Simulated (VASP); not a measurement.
Input:

```xyz
4
Lattice="2.0029 -3.4692 0.0000 2.0029 3.4692 0.0000 0.0000 0.0000 5.4738" Properties=species:S:1:pos:R:3 pbc="T T T"
Mn     0.0000     0.0000     2.7369
Mn     0.0000     0.0000     0.0000
Sb     2.0029     1.1564     1.3685
Sb     2.0029    -1.1564     4.1054
```
Starting moments (μB, in the order of the record's atoms Mn Mn Sb Sb): 2.9 2.9 -0.1 -0.1.

Computed with PBE GGA with D3 dispersion (Becke-Johnson damping), VASP's PBE PAW potentials (set 64) (plane waves; VASP 6.6.1). Numerical set-up: 520 eV cut-off, 10×10×6 Γ-centred mesh, tetrahedra with Blöchl corrections, potentials Mn_pv Sb.

The cores are frozen, which limits the accuracy of field gradients.

Question: Give the principal components of the electric field gradient (V/Å²) and the asymmetry η at each nucleus.

Answer: 
| atom | Vxx | Vyy | Vzz | η |
|---|---|---|---|---|
| Mn1 | 28.5 | 28.5 | -57.0 | 0.00 |
| Mn2 | 28.5 | 28.5 | -57.0 | 0.00 |
| Sb3 | -27.7 | -27.7 | 55.4 | 0.00 |
| Sb4 | -27.7 | -27.7 | 55.4 | 0.00 |

The compound is MnSb in the NiAs type structure. It was relaxed first, which changed the volume by -11 %.
